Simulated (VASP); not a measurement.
Method: r2SCAN meta-GGA, VASP's PBE PAW potentials (set 64) (plane waves; VASP).

VASP ran on this input.

KPOINTS:
```
Regular mesh
0
G
6 6 6
```

**POSCAR**
```
Sn3Pd
1
    4.4628092251    -0.0000000000     0.0000000000
    0.0000000000     4.4628092251     0.0000000000
   -0.0000000000    -0.0000000000     4.4628092251
Pd Sn
1 3
Direct
  0.0000000000   0.0000000000   0.0000000000
  0.0000000000   0.5000000000   0.5000000000
  0.5000000000   0.0000000000   0.5000000000
  0.5000000000   0.5000000000   0.0000000000
```

**INCAR**
```
# general
SYSTEM  = Sn3Pd
PREC    = Accurate
ENCUT   = 400   # plane-wave cut-off (eV)
LREAL   = .FALSE.   # projection in real space or not
LASPH   = .TRUE.

# electronic loop
EDIFF   = 1E-6   # SCF stop (eV)
NELM    = 100   # most electronic steps
ALGO    = Normal
LMAXMIX = 4   # l cut-off of mixed one-centre charges
LMIXTAU = .TRUE.

# smearing
ISMEAR  = 1   # Methfessel-Paxton
SIGMA   = 0.1   # width (eV)

# functional
METAGGA = R2SCAN

# ions
IBRION  = 2   # conjugate gradients
NSW     = 60
ISIF    = 3   # ions, shape and volume
EDIFFG  = -0.02

# output
LWAVE   = .FALSE.
LCHARG  = .FALSE.
```

POTCAR, in this order: Pd Sn_d (PBE.64 set). Program: vasp_std.

**Question.** What will the output report for the number of irreducible k-points (NKPTS), number of bands (NBANDS), largest plane-wave count, number of space-group operations, FFT grid (NGX, NGY, NGZ)?

**Answer.** 
| Quantity | Value |
|---|---|
| number of irreducible k-points (NKPTS) | 20 |
| number of bands (NBANDS) | 31 |
| largest plane-wave count | 1640 |
| number of space-group operations | 48 |
| FFT grid (NGX, NGY, NGZ) | 30 × 30 × 30 |

The cell is hypothetical: it follows a Crystallography Open Database entry (Pm-3m) listed as Sn3Pd, whose edge of 3.976 Å fits the known compound Pd3Sn, with the two elements swapped. This run relaxes it. Symmetry was kept, so distortions that lower it aren't found. The start is the result of an earlier pass.
